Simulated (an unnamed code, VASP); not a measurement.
# Cross-check of AsP (puckered PAs monolayer) between VASP and the unnamed code

Wanted: the spread between two codes on one cell, functional and k mesh. The cell is taken from a series of runs on this material, whose earlier steps may have relaxed, scaled, displaced or heated it; both programs get it as it stands.

Calculated with the unnamed code; plane waves, with VASP 6.6.1 beside it; PBE with D3(BJ).

**1. The structure**

The cell holds 4 atoms: 2 P and 2 As. Its edges and angles: a = 4.384 Å, b = 3.522 Å, c = 20.471 Å, α = 90.0°, β = 90.0°, γ = 90.0°. Vacuum lies along c.

**2. The unnamed code: single point, PBE with D3(BJ)**

The unnamed code runs on its PAW soft_1 files.

A single point takes one fixed geometry, so differences don't come from the geometry; what else differs is listed under the comparison.

input.yaml

```yaml
crystal:
  lattice:
    - [4.3843357273, 0.0, 0.0]
    - [0.0, 3.5215270192, 0.0]
    - [0.0, 0.0, 20.4705157479]
  atoms:
    - { symbol: P, position: [0.0690706605, 0.0, 0.4488475918] }
    - { symbol: As, position: [0.4309293395, 0.5, 0.4396567293] }
    - { symbol: As, position: [0.9309293395, 0.0, 0.5603432707] }
    - { symbol: P, position: [0.5690706605, 0.5, 0.5511524082] }
kpoints:
  mp_grid: { grid: [10, 12, 1] }
  band_path:
    path:
      - [0, 0, 0]
      - [0.5, 0, 0]
      - [0.5, 0.5, 0]
      - [0, 0, 0]
      - [0, 0.5, 0]
      - [0.5, 0.5, 0]
    npoints: 16
hamiltonian:
  xc: pbe
  dispersion: d3bj
  pseudopotentials: { kind: paw, paw: { folder: soft_1 } }
scf:
  occupations: { method: fermi_dirac, width: 0.02585 }
  convergence: { dr2_threshold: 1.0e-10 }
efield:
  axis: 3
  dipole_correction: true
  ramp_position: 0.97
  ramp_width: 0.06
  amplitude: 0
output:
  dos: { projected: true, e_range: [-6, 5] }
  write_potential: true
  write_density: true
  volumetric_format: npy
  elf: true
```

The run is started by

```sh
$ dft run input.yaml --threads 2 --pin off --max-ram 3072MiB --backend cpu --events-out ev --progress --plain --runs-dir out
```

Numbers of over 12 decimals in the logs are rounded to 6 here.

The log of the run:

```text
Engine: dft, aarch64-unknown-linux-gnu
Pseudopotentials: kind: paw
Pseudopotential: P, paw, valence charge 5, recommended cutoff 420 eV (normal), soft_1/P.paw
Pseudopotential: As, paw, valence charge 15, recommended cutoff 420 eV (normal), soft_1/As.paw
Functional definition: PBE
  parameter kappa = 0.804
  parameter beta = 0.066725
  exchange = pbe_x(kappa = kappa, mu = beta*pi^2/3)
  correlation = pbe_c(beta = beta)
Crystal: 4 atoms, lattice volume = 316.056 Å³
Basis set: ecut = 420 eV, 6173 PW (Γ)
Bands: 24, of which v1, the nominal top of the filled ones, is band 20 counted from 1 (19 counted from 0)
Symmetry: 2 space group operations
k-points: 42 of 120 (time reversal used)
Non-local potential: P, projectors of the file, l = 0: 2, l = 1: 2, l = 2: 1
Non-local potential: As, projectors of the file, l = 0: 2, l = 1: 2, l = 2: 3, l = 3: 1
PAW form: soft (Blöchl's): semilocal exchange-correlation on the pseudo side does not see the compensation charge
PAW one-centre angular grid: P, 110 points (default); XC on 64 Gauss nodes
PAW one-centre angular grid: As, 590 points (default); XC on 64 Gauss nodes
Initial density: superposition of atomic densities (neutral atoms: chi_scale 0, normalization atom)
Initial wavefunctions: pseudopotential atomic-orbital guess
Functional: x = pbe(κ = 0.804, μ = 0.219515), c = pbe(β = 0.066725)
iter 1 solved again at ethr=2.44e-3 eV; its pass at ethr=3.10e-3 eV (dr2=9.75e-1 eV) is discarded
SCF iter   1: F=—  HF=-11224.535912 eV  |F-HF|=—  |Δ(HF+E_count)|=         —  Δρ=1.76e-2  dr2=9.36e-1  ethr=2.44e-3  p=0.000 e·Å  D=7.25e-15 V/Å  ΔV_dip=-0.00 eV  dr2_dipole=5.16e-12  V_vac-E_F(+/−)=5.25/5.25 eV  ⟨swp⟩=1.0  Hψ=7180  notcnv=0
efield: sawtooth ramp at fractional position 0.9700 (set: `efield.ramp_position`, or a place that a band, a saddle search or an elastic batch's reference lends), width 0.0600; the density the first Hamiltonian is built on has a dipole p = 0.000 e·Å; the dipole correction subtracts the counter field D = 7.25e-15 V/Å, which shifts the + side's vacuum level by -0.00 eV against the − side's; the planar-averaged density in the ramp window peaks in size at 1.9e-7 e/Å³
preconditioner: auto → Resta (q_TF=auto, 1.933 Å⁻¹)  ε∞=2.2  [insulator: Δε(μ)=0.897 eV  Ē_g=8.585 eV  σ=0.026 eV  W_gap=1.00  n_scr=40 (ndim 8)  ℏωp=9.3 eV  f_vac=0.677  D(μ)=0.00/eV (n_scr^D=0)  ε∞_Penn≈2.2  vacuum switching on, ρ_ref=5.3e-3 e/Å³]
SCF iter   2: F=—  HF=-11224.372038 eV  |F-HF|=—  |Δ(HF+E_count)|=   1.64e-1  Δρ=8.98e-3  dr2=1.88e-1  ethr=2.34e-3  p=0.000 e·Å  D=6.21e-7 V/Å  ΔV_dip=-0.00 eV  dr2_dipole=7.59e-11  V_vac-E_F(+/−)=4.67/4.67 eV  ⟨swp⟩=2.1  Hψ=1411  notcnv=0
SCF iter   3: F=—  HF=-11224.351639 eV  |F-HF|=—  |Δ(HF+E_count)|=   2.04e-2  Δρ=2.73e-3  dr2=3.15e-2  ethr=4.70e-4  p=-0.000 e·Å  D=-3.38e-6 V/Å  ΔV_dip=0.00 eV  dr2_dipole=9.77e-10  V_vac-E_F(+/−)=4.39/4.39 eV  ⟨swp⟩=2.7  Hψ=1468  notcnv=0
SCF iter   4: F=—  HF=-11224.345744 eV  |F-HF|=—  |Δ(HF+E_count)|=   5.89e-3  Δρ=4.75e-4  dr2=5.41e-4  ethr=7.87e-5  p=0.000 e·Å  D=6.12e-6 V/Å  ΔV_dip=-0.00 eV  dr2_dipole=3.37e-9  V_vac-E_F(+/−)=4.22/4.22 eV  ⟨swp⟩=4.0  Hψ=2155  notcnv=0
SCF iter   5: F=—  HF=-11224.345935 eV  |F-HF|=—  |Δ(HF+E_count)|=   1.90e-4  Δρ=1.90e-4  dr2=9.41e-5  ethr=1.35e-6  p=-0.000 e·Å  D=-1.34e-5 V/Å  ΔV_dip=0.00 eV  dr2_dipole=1.68e-8  V_vac-E_F(+/−)=4.20/4.20 eV  ⟨swp⟩=2.0  Hψ=1848  notcnv=0
SCF iter   6: F=—  HF=-11224.345990 eV  |F-HF|=—  |Δ(HF+E_count)|=   5.48e-5  Δρ=2.83e-5  dr2=5.55e-6  ethr=2.35e-7  p=0.000 e·Å  D=5.23e-5 V/Å  ΔV_dip=-0.00 eV  dr2_dipole=2.49e-7  V_vac-E_F(+/−)=4.19/4.19 eV  ⟨swp⟩=3.0  Hψ=1848  notcnv=0
SCF iter   7: F=—  HF=-11224.345992 eV  |F-HF|=—  |Δ(HF+E_count)|=   2.65e-6  Δρ=1.60e-5  dr2=6.85e-6  ethr=1.39e-8  p=-0.000 e·Å  D=-1.36e-4 V/Å  ΔV_dip=0.00 eV  dr2_dipole=1.68e-6  V_vac-E_F(+/−)=4.19/4.18 eV  ⟨swp⟩=2.2  Hψ=1301  notcnv=0
SCF iter   8: F=—  HF=-11224.345991 eV  |F-HF|=—  |Δ(HF+E_count)|=   1.07e-6  Δρ=9.48e-6  dr2=2.23e-6  ethr=1.39e-8  p=0.000 e·Å  D=7.73e-5 V/Å  ΔV_dip=-0.00 eV  dr2_dipole=5.32e-7  V_vac-E_F(+/−)=4.18/4.18 eV  ⟨swp⟩=2.0  Hψ=1169  notcnv=0
SCF iter   9: F=—  HF=-11224.346013 eV  |F-HF|=—  |Δ(HF+E_count)|=   2.15e-5  Δρ=3.04e-6  dr2=1.59e-7  ethr=5.58e-9  p=0.000 e·Å  D=2.06e-5 V/Å  ΔV_dip=-0.00 eV  dr2_dipole=3.70e-8  V_vac-E_F(+/−)=4.18/4.18 eV  ⟨swp⟩=2.0  Hψ=1123  notcnv=0
SCF iter  10: F=—  HF=-11224.346013 eV  |F-HF|=—  |Δ(HF+E_count)|=   1.47e-8  Δρ=5.65e-7  dr2=4.16e-9  ethr=3.97e-10  p=0.000 e·Å  D=2.23e-6 V/Å  ΔV_dip=-0.00 eV  dr2_dipole=8.00e-10  V_vac-E_F(+/−)=4.18/4.18 eV  ⟨swp⟩=2.0  Hψ=1377  notcnv=0
SCF iter  11: F=-11224.346013 eV  HF=-11224.346013 eV  |F-HF|=3.82e-11  |Δ(HF+E_count)|=  1.55e-10  Δρ=1.12e-7  dr2=8.71e-11  ethr=1.00e-12  p=0.000 e·Å  D=1.93e-7 V/Å  ΔV_dip=-0.00 eV  dr2_dipole=1.12e-11  V_vac-E_F(+/−)=4.18/4.18 eV  ⟨swp⟩=3.4  Hψ=3563  notcnv=0
SCF 1 converged in 11 iterations: F = -11224.346013 eV  dr2 = 8.71e-11
  greatest PAW one-centre occupation: 0.999 electrons in one spin orbital (limit 2), on the As atom at site 2 (counted from 0), in its partial waves of l = 2
NSCF: frozen V_eff on 81 k-points
efield: sawtooth ramp at fractional position 0.9700 (kept from the solve that this one continues, or follows in the run), width 0.0600; the density the first Hamiltonian is built on has a dipole p = 0.000 e·Å; the dipole correction subtracts the counter field D = 1.93e-7 V/Å, which shifts the + side's vacuum level by -0.00 eV against the − side's; the planar-averaged density in the ramp window peaks in size at 2.9e-7 e/Å³
WARN: The output density's exchange-correlation potential varies sharply where the density is thin. Do not read a vacuum level from v_tot or v_xc, or from such a field of the output density. On a cell that repeats whose density bears no net charge and no dipole along the vacuum's axis use v_es (v_loc + v_h of the components); under efield.dipole_correction with no amplitude use v_es + v_field, which holds any externa [...]
SCF converged after 11 iterations
Free energy (F): -11224.346013 eV
Harris-Foulkes:  -11224.346013 eV  (|F-HF|=3.82e-11)
Internal energy: -11224.346013 eV  (E = F + TS)
E sigma→0 (E₀):  -11224.346013 eV
Entropy (-TS):   -0.000000 eV (-0.000 meV/atom)
Fermi energy:    -0.828337 eV
Dipole field:    D = -0.000003 V/Å  (p = -0.000006 e·Å, saw-weighted, corrected)
Work function:   Φ+ = 4.1837 eV   Φ− = 4.1836 eV
Levels:          The Fermi level and band energies are counted from a zero that moves with the ramp; work functions are not
--- Per-component energies (eV) ---
  E_band       = -884.676934
  E_kinetic    = 328.042863
  E_local      = -24131.667876  (includes V_loc(G=0)·N_el)
  E_nonlocal   = -719.972063
  E_hartree    = 12073.148021
  E_xc         = -284.523091
  E_vxc        = -266.633911  (∫ρ·V_xc dr)
  E_paw        = -5143.587162  (= ΣΔE_a)
  E_vpaw       = -240.742173  (= ΣTr[D̂ρ^β])
  E_aug_tail   = -0.000012  (compensation charges beyond the density's cutoff)
  E_efield     = 0.000000  (sawtooth field / dipole correction)
  E_vefield    = 0.000000  (∫n·V_field dr)
  E_ewald      = 6655.237006
  E_disp       = -1.023700  (pairwise vdW)
  E_smearing   = -0.000000  (= −TS)
  E_closure    = -0.000000  (closes the sum)
  Σ components = -11224.346013   (vs F -11224.346013, Δ=0.00e0)
--- Band table (eV; the first three rows and the last of 42) ---
  k-point 0: bands = [... 16 lower, -4.4947, -3.0579, -2.7440, -1.3666, -0.4951, 0.5201, 1.3973, 2.2115]
  k-point 1: bands = [... 16 lower, -4.7704, -3.0788, -2.9550, -1.4113, -0.4368, 1.0659, 1.6717, 1.9469]
  k-point 2: bands = [... 16 lower, -5.2088, -3.4527, -2.8723, -1.5783, -0.2541, 0.9034, 2.2575, 2.3021]
  k-point 41: bands = [... 16 lower, -5.6830, -5.6830, -2.8089, -2.8089, 1.3027, 1.3027, 3.4865, 3.4865]
```

Elapsed: 25 s, on 2 threads of Arm Neoverse V2, shared host; peak memory 0.69 GiB.

The column dr2 measures how far the density is from self-consistency, as an energy; F and HF (Harris–Foulkes) agree once it is small.

**3. VASP: single point, PBE with D3(BJ)**

The same cell, functional, mesh and smearing now go to VASP, with its own data sets.

Lines of VASP's logs that name or quote its potential files are left out.

INCAR

```
SYSTEM = AsP
PREC = Accurate
ENCUT = 400
EDIFF = 1E-06
NELM = 120
ISMEAR = -1
SIGMA = 0.02585
LREAL = .FALSE.
ALGO = Normal
GGA = PE
IVDW = 12
NBANDS = 16
LORBIT = 11
LWAVE = .FALSE.
LCHARG = .FALSE.
ISIF = 2
LDIPOL = .TRUE.
IDIPOL = 3
DIPOL = 0.5 0.5 0.5
LVHAR = .TRUE.
LASPH = .TRUE.
GGA_COMPAT = .FALSE.
EFERMI = MIDGAP
NELMDL = -8
```

POSCAR

```
AsP
1.0
    4.3843357273      0.0000000000      0.0000000000
    0.0000000000      3.5215270192      0.0000000000
    0.0000000000      0.0000000000     20.4705157479
P As
2 2
Direct
    0.0690706605      0.0000000000      0.4488475918
    0.5690706605      0.5000000000      0.5511524082
    0.4309293395      0.5000000000      0.4396567293
    0.9309293395      0.0000000000      0.5603432707
```

KPOINTS

```
Automatic mesh
0
Gamma
10 12 1
0 0 0
```

Potentials, in the order of the species: P and As (PBE family, release 64).

The run is started by

```sh
$ mpirun -np 1 vasp_std
```

The log of the run:

```text
[banner, memory and clock lines left out]
running    1 mpi-ranks, on    1 nodes
 distrk:  each k-point on    1 cores,    1 groups
 distr:  one band on    1 cores,    1 groups

 POSCAR found type information on POSCAR P As
 POSCAR found :  2 types and       4 ions
 LDA part: xc-table for (Slater+PW92), standard interpolation
 POSCAR, INCAR and KPOINTS ok, starting setup
 FFT: planning ... GRIDC
 FFT: planning ... GRID_SOFT
 FFT: planning ... GRID
 WAVECAR not read
 entering main loop
       N       E                     dE             d eps       ncg     rms          rms(c)
DAV:   1     0.118030809202E+03    0.11803E+03   -0.55266E+03  1344   0.712E+02
DAV:   2    -0.628913529365E+01   -0.12432E+03   -0.11800E+03  1992   0.146E+02
DAV:   3    -0.196843798084E+02   -0.13395E+02   -0.13341E+02  1896   0.568E+01
DAV:   4    -0.199603965221E+02   -0.27602E+00   -0.27556E+00  1880   0.100E+01
DAV:   5    -0.199667815383E+02   -0.63850E-02   -0.63842E-02  1936   0.138E+00
DAV:   6    -0.199669725591E+02   -0.19102E-03   -0.19102E-03  2016   0.216E-01
DAV:   7    -0.199669760708E+02   -0.35117E-05   -0.35114E-05  2000   0.256E-02
DAV:   8    -0.199669761920E+02   -0.12119E-06   -0.12121E-06  1736   0.392E-03    0.700E+00
DAV:   9    -0.198147952641E+02    0.15218E+00   -0.24669E-01  1640   0.232E+00    0.416E+00
DAV:  10    -0.197659900681E+02    0.48805E-01   -0.11739E-01  1864   0.176E+00    0.566E-01
DAV:  11    -0.197621574588E+02    0.38326E-02   -0.73712E-03  1896   0.473E-01    0.213E-01
DAV:  12    -0.197605894134E+02    0.15680E-02   -0.22788E-03  1888   0.253E-01    0.652E-02
DAV:  13    -0.197604380337E+02    0.15138E-03   -0.16133E-04  2016   0.632E-02    0.371E-02
DAV:  14    -0.197600918944E+02    0.34614E-03   -0.82285E-04  1824   0.110E-01    0.217E-02
[...]
DAV:  18    -0.197611983630E+02   -0.95119E-04   -0.39003E-06  1528   0.776E-03    0.153E-03
DAV:  19    -0.197612050317E+02   -0.66687E-05   -0.22594E-06  1504   0.453E-03    0.115E-03
DAV:  20    -0.197612204400E+02   -0.15408E-04   -0.74292E-07  1288   0.286E-03    0.482E-04
DAV:  21    -0.197612286173E+02   -0.81773E-05   -0.46389E-07  1384   0.191E-03    0.411E-04
DAV:  22    -0.197612380374E+02   -0.94201E-05   -0.59245E-07  1352   0.212E-03    0.410E-04
DAV:  23    -0.197612395896E+02   -0.15522E-05   -0.38864E-08  1312   0.764E-04    0.131E-04
DAV:  24    -0.197612411693E+02   -0.15797E-05   -0.40297E-08  1240   0.589E-04    0.116E-04
DAV:  25    -0.197612413756E+02   -0.20625E-06   -0.48429E-09  1184   0.253E-04
   1 F= -.20784859E+02 E0= -.20784859E+02  d E =-.351280E-07
```

From OUTCAR (step 3):

```text
ion  position               nearest neighbor table
   1  0.069  0.000  0.449-   4 2.36   3 2.38   3 2.38
   2  0.569  0.500  0.551-   3 2.36   4 2.38   4 2.38
   3  0.431  0.500  0.440-   2 2.36   1 2.38   1 2.38
   4  0.931  0.000  0.560-   1 2.36   2 2.38   2 2.38

  LATTYP: Found a simple orthorhombic cell.
 ALAT       =     3.5215270192
 B/A-ratio  =     1.2450098220
 C/A-ratio  =     5.8129656925

 Subroutine GETGRP returns: Found  4 space group operations
 (whereof  2 operations were pure point group operations)

The static configuration has the point symmetry C_1h.
 The point group associated with its full space group is C_2v.

 Found     42 irreducible k-points:

   k-points           NKPTS =     42   k-points in BZ     NKDIM =     42   number of bands    NBANDS=     16

   dimension x,y,z NGX =    30 NGY =   24 NGZ =  140
   dimension x,y,z NGXF=    60 NGYF=   48 NGZF=  280

   ENCUT  =  400.0 eV  29.40 Ry    5.42 a.u.   7.15  5.74 33.38*2*pi/ulx,y,z

   NELECT =      20.0000    total number of electrons

 k-points in reciprocal lattice and weights: Automatic mesh
   0.00000000  0.00000000  0.00000000       0.008
   0.10000000  0.00000000  0.00000000       0.017
   0.20000000  0.00000000  0.00000000       0.017
   0.30000000  0.00000000  0.00000000       0.017
   0.40000000  0.00000000  0.00000000       0.017
   0.50000000  0.00000000  0.00000000       0.008
   0.00000000  0.08333333  0.00000000       0.017
   0.10000000  0.08333333  0.00000000       0.033
   0.20000000  0.08333333  0.00000000       0.033
[...]
0.40000000  0.50000000  0.00000000       0.017
   0.50000000  0.50000000  0.00000000       0.008

 dipolmoment           0.000000      0.000000     -0.000000 electrons x Angstroem

 average (electrostatic) potential at core
       1 -90.8534       2 -90.8534       3 -56.9463       4 -56.9463

 E-fermi :  -1.6002

 k-point     1 :       0.0000    0.0000    0.0000
  band No.  band energies     occupation
    ...
      6      -6.2644      2.00000
      7      -5.2709      2.00000
      8      -3.8329      2.00000
      9      -3.5175      2.00000
     10      -2.1327      2.00000
     11      -1.2648      0.00000
     12      -0.2571      0.00000
     13       0.6250      0.00000
     14       1.4436      0.00000
     15       2.0402      0.00000
    ...

 k-point     2 :       0.1000    0.0000    0.0000
  band No.  band energies     occupation
    ...
      6      -6.0096      2.00000
      7      -5.2184      2.00000
      8      -3.5239      2.00000
      9      -3.5198      2.00000
     10      -2.4541      2.00000
     11      -1.0264      0.00000
     12      -0.1733      0.00000
     13       0.4706      0.00000
     14       1.2843      0.00000
     15       2.1147      0.00000
    ...

 k-point     3 :       0.2000    0.0000    0.0000
  band No.  band energies     occupation
    ...
      6      -5.3663      2.00000
      7      -5.0647      2.00000
      8      -3.5601      2.00000
      9      -3.0594      2.00000
     10      -2.7938      2.00000
     11      -0.6510      0.00000
     12       0.0247      0.00000
     13       0.0878      0.00000
     14       0.9503      0.00000
     15       2.3259      0.00000
    ...

 Edisp (eV)   -1.02362

  Total       0.07020     0.04081     0.07253     0.00000     0.00000     0.00000
  in kB       0.35587     0.20688     0.36769     0.00000     0.00000     0.00000
  external pressure =        0.31 kB  Pullay stress =        0.00 kB

  energy-cutoff  :      400.00
  volume of cell :      316.06
      direct lattice vectors                 reciprocal lattice vectors
     4.384335727  0.000000000  0.000000000     0.228084723  0.000000000  0.000000000
     0.000000000  3.521527019  0.000000000     0.000000000  0.283967720  0.000000000
     0.000000000  0.000000000 20.470515748     0.000000000  0.000000000  0.048850748

 POSITION                                       TOTAL-FORCE (eV/Angst)
 -----------------------------------------------------------------------------------
      0.30283      0.00000      9.18814        -0.015329      0.000000     -0.022763
      2.49500      1.76076     11.28237        -0.015329      0.000000      0.022763
      1.88934      1.76076      9.00000         0.015329      0.000000     -0.016238
      4.08151      0.00000     11.47052         0.015329      0.000000      0.016238
 -----------------------------------------------------------------------------------
    total drift:                                0.000752     -0.000000     -0.000000

  FREE ENERGIE OF THE ION-ELECTRON SYSTEM (eV)
  ---------------------------------------------------
  free  energy   TOTEN  =       -20.7848592850 eV

  energy  without entropy=      -20.7848592498  energy(sigma->0) =      -20.78485927

 vacuum level on the upper side and lower side of the slab         2.584         2.584

 total charge
# of ion       s       p       d       tot
------------------------------------------
    1        1.093   1.357   0.000   2.450
    2        1.093   1.357   0.000   2.450
    3        1.288   1.385   0.060   2.733
    4        1.288   1.385   0.060   2.733
--------------------------------------------------
tot          4.762   5.485   0.120  10.367

[... 3 further parts left out ...]
```

The gap is read on the k-mesh alone, so it is an upper bound where the band edges lie off the mesh.

**4. Comparison**

Known differences besides the potentials themselves: the data sets hold 40 valence electrons in the unnamed code (on its PAW soft_1 files) and 20 in VASP; the cutoff is 420 eV in the unnamed code and 400 eV in VASP. Total energies have different zeros and are not compared.

The two programs side by side:

```tsv
quantity	unnamed code	VASP	difference
gap on the k mesh (eV)	0.681	0.685	-0.005
```

A gap on the mesh is an upper bound, since the band edges may lie between its points. Where the cell holds vacuum, a pressure given here is an average over it and none of the material.

**5. What came out**

| Property | Result |
| --- | --- |
| difference in gap on the k mesh (single point, PBE with D3(BJ)) | -0.0045 eV |

What this shows: The difference in gap on the k mesh is -0.0045 eV (single point, PBE with D3(BJ)), within the 0.08 eV picked in this series as the mark of a large difference. The data sets hold unlike numbers of valence electrons (40 in the unnamed code and 20 in VASP), so part of the differences may come from the potentials. How closely two codes agree says nothing of how well the functional describes the real material.

[Lines on the potential files, build, host, timing and source positions are cut from VASP's logs without a mark.]

[Logs are printed without paths, hosts, clocks, repeated set-up lines and the standing remarks that a program may print on its own settings, such as how far it seeks lower states.]

[Hosts, paths, dates, database ids (printed as entryN), source tags and the programs' standing remarks are cut or masked in the printed files.]

[VASP runs that did not converge can be left out without a line of their own.]
